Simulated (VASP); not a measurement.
Computed with PBEsol GGA, VASP's PBE PAW potentials (set 64) (plane waves; VASP).

The input files of a VASP run:

INCAR:
```
SYSTEM=P2Pd
PREC=Accurate; ENCUT=300; LREAL=F
LASPH=T
EDIFF=1E-6; NELM=100; ALGO=Normal
LMAXMIX=4
ISMEAR=-1; SIGMA=0.01
GGA=PS
ISIF=2
LWAVE=F; LCHARG=F
```

File KPOINTS:
```
Automatic mesh
0
Gamma
4 4 4
0 0 0
```

File POSCAR:
```
P2Pd
4.5216690
  0.7618879224  -0.6477088438   0.0000000000
  0.7618879224   0.6477088438   0.0000000000
 -0.6835456111   0.0000000000   1.1065646335
P Pd
4 2
Cartesian
  0.0503034689   0.1525056381   0.3922959742
  0.7854307388  -0.1546139304   0.7353055596
  1.1302649968   0.1838320763   0.1930025771
 -0.3147299147  -0.1601071491   0.9276154273
  0.0476310063  -0.3360248711   0.5344906362
  0.4016760497   0.3144088838  -0.0162985905
```

POTCAR, in this order: P Pd (PBE.64 set). Program: vasp_std.

Output

**OUTCAR**
```
 ion  position               nearest neighbor table
   1  0.074  0.310  0.355-   2 2.19   3 2.20   5 2.30   6 2.54
   2  0.933  0.694  0.664-   4 2.10   1 2.19   6 2.27   5 2.30
   3  0.678  0.962  0.174-   4 2.17   5 2.20   1 2.20   6 2.53
   4  0.293  0.046  0.838-   2 2.10   3 2.17   6 2.27   5 2.55
   5  0.507  0.989  0.483-   3 2.20   2 2.30   1 2.30   4 2.55   6 3.10   6 3.18
   6  0.014  0.500  0.985-   2 2.27   4 2.27   3 2.53   1 2.54   5 3.10   5 3.18
  LATTYP: Found a base centered monoclinic cell.
 ALAT       =     6.8900100000
 B/A-ratio  =     0.8501366471
 C/A-ratio  =     0.8535778623
 COS(beta)  =    -0.5255369682
 Subroutine PRICEL returns:
 Original cell was already a primitive cell.
 Subroutine GETGRP returns: Found  1 space group operations
The static configuration has the point symmetry C_1 .
The dynamic configuration has the point symmetry C_1 .
 Subroutine INISYM returns: Found  1 space group operations
 Subroutine IBZKPT returns following result:
 Found     36 irreducible k-points:

 Following reciprocal coordinates:
            Coordinates               Weight
  0.000000  0.000000  0.000000      1.000000
  0.250000  0.000000  0.000000      2.000000
  0.000000 -0.250000  0.000000      2.000000
  0.500000  0.000000  0.000000      1.000000
  0.000000  0.500000  0.000000      1.000000
  0.250000  0.250000  0.000000      2.000000
  0.500000  0.250000  0.000000      2.000000
 -0.250000  0.500000  0.000000      2.000000
 -0.250000  0.250000  0.000000      2.000000
  0.500000  0.500000  0.000000      1.000000
  0.000000  0.000000  0.250000      2.000000
  0.250000  0.000000  0.250000      2.000000
  0.000000 -0.250000 -0.250000      2.000000
  0.500000  0.000000  0.250000      2.000000
  0.000000  0.500000 -0.250000      2.000000
 -0.250000  0.000000  0.250000      2.000000
  0.000000  0.250000 -0.250000      2.000000
  0.250000  0.250000  0.250000      2.000000
  0.500000  0.250000  0.250000      2.000000
 -0.250000  0.500000 -0.250000      2.000000
 -0.250000  0.250000  0.250000      2.000000
 -0.250000  0.250000 -0.250000      2.000000
  0.500000  0.500000  0.250000      2.000000
 -0.250000  0.500000  0.250000      2.000000
  0.500000  0.250000 -0.250000      2.000000
 -0.250000 -0.250000  0.250000      2.000000
  0.000000  0.000000  0.500000      1.000000
  0.250000  0.000000  0.500000      2.000000
  0.000000 -0.250000  0.500000      2.000000
  0.500000  0.000000  0.500000      1.000000
  0.000000  0.500000  0.500000      1.000000
  0.250000  0.250000  0.500000      2.000000
  0.500000  0.250000  0.500000      2.000000
 -0.250000  0.500000  0.500000      2.000000
 -0.250000  0.250000  0.500000      2.000000
  0.500000  0.500000  0.500000      1.000000
   k-points           NKPTS =     36   k-points in BZ     NKDIM =     36   number of bands    NBANDS=     24
   number of dos      NEDOS =    301   number of ions     NIONS =      6
   total plane-waves  NPLWV =  28224
   dimension x,y,z NGX =    28 NGY =   28 NGZ =   36
   dimension x,y,z NGXF=    56 NGYF=   56 NGZF=   72
   ions per type =               4   2
   PREC   = accura    normal or accurate (medium, high low for compatibility)
   ISTART =      0    job   : 0-new  1-cont  2-samecut
   ICHARG =      2    charge: 1-file 2-atom 10-const
   ISPIN  =      1    spin polarized calculation?
   LNONCOLLINEAR =      F non collinear calculations
   LSORBIT =      F    spin-orbit coupling
   INIWAV =      1    electr: 0-lowe 1-rand  2-diag
   ENCUT  =  300.0 eV  22.05 Ry    4.70 a.u.   6.39  6.39  8.31*2*pi/ulx,y,z
   NELM   =    100;   NELMIN=  2; NELMDL= -5     # of ELM steps
   EDIFF  = 0.1E-05   stopping-criterion for ELM
...
```

### OSZICAR
```
       N       E                     dE             d eps       ncg     rms          rms(c)
DAV:   1     0.138607673825E+03    0.13861E+03   -0.13638E+04  1728   0.968E+02
DAV:   2    -0.316646057426E+02   -0.17027E+03   -0.16766E+03  2056   0.226E+02
DAV:   3    -0.384580610866E+02   -0.67935E+01   -0.67495E+01  2248   0.476E+01
DAV:   4    -0.385589496860E+02   -0.10089E+00   -0.10083E+00  2008   0.634E+00
DAV:   5    -0.385618409644E+02   -0.28913E-02   -0.28906E-02  2328   0.950E-01    0.172E+01
DAV:   6    -0.376635921074E+02    0.89825E+00   -0.11555E+01  2016   0.283E+01    0.856E+00
DAV:   7    -0.372963891309E+02    0.36720E+00   -0.25345E+00  1960   0.155E+01    0.571E+00
DAV:   8    -0.372456685306E+02    0.50721E-01   -0.25270E-01  2208   0.295E+00    0.999E-01
DAV:   9    -0.372280210336E+02    0.17647E-01   -0.82768E-02  2048   0.271E+00    0.256E-01
DAV:  10    -0.372285053339E+02   -0.48430E-03   -0.79883E-03  2120   0.711E-01    0.186E-01
DAV:  11    -0.372284894329E+02    0.15901E-04   -0.53731E-04  2168   0.255E-01    0.962E-02
DAV:  12    -0.372285019217E+02   -0.12489E-04   -0.75090E-05  2120   0.643E-02    0.264E-02
DAV:  13    -0.372285054101E+02   -0.34884E-05   -0.79438E-06  2216   0.213E-02    0.765E-03
DAV:  14    -0.372285055517E+02   -0.14164E-06   -0.13062E-06  1240   0.124E-02
   1 F= -.37228506E+02 E0= -.37228506E+02  d E =-.492450E-11
```

### OUTCAR
```
------------------------ aborting loop because EDIFF is reached ----------------------------------------
  FORCE on cell =-STRESS in cart. coord.  units (eV):
  Direction    XX          YY          ZZ          XY          YZ          ZX
  --------------------------------------------------------------------------------------
  Total        1.2610963     -0.2049312      0.1432162      0.1746339     -0.4984202      0.2486476
  in kB       20.0117399     -3.2519564      2.2726305      2.7711818     -7.9091937      3.9456707
  external PRESSURE =       6.3441380 kB  Pullay stress =       0.0000000 kB
  volume of cell :      100.97
      direct lattice vectors                 reciprocal lattice vectors
     3.445005000 -2.928725000  0.000000000     0.145137670 -0.170722755  0.089654246
     3.445005000  2.928725000  0.000000000     0.145137670  0.170722755  0.089654246
    -3.090767000  0.000000000  5.003519000     0.000000000  0.000000000  0.199859339
 POSITION                                       TOTAL-FORCE (eV/Angst)
 -----------------------------------------------------------------------------------
      0.22746      0.68958      1.77383         0.938062      0.385534     -1.668504
      3.55146     -0.69911      3.32481        -1.027248     -0.427018     -0.083640
      5.11068      0.83123      0.87269         0.455102     -1.948442     -0.801615
     -1.42310     -0.72395      4.19437         2.342345      0.230310     -0.658890
      3.66038      1.40933      2.41679        -1.455680      0.793825      1.658876
     -1.27452      1.42165      4.92982        -1.252581      0.965790      1.553772
 -----------------------------------------------------------------------------------
    total drift:                               -0.000111      0.000038      0.000115
  FREE ENERGIE OF THE ION-ELECTRON SYSTEM (eV)
  ---------------------------------------------------
  free  energy   TOTEN  =       -37.2285055517 eV

  energy  without entropy=      -37.2285055517  energy(sigma->0) =      -37.22850555
```
(Selected blocks of OUTCAR.)

At this cut-off the stress carries a Pulay error, which pulls relaxed volumes low.

The structure comes from a computed database's P2Pd entry; how it stands against other phases isn't given here. The cell was not relaxed at this level, atoms are displaced from their ideal sites.
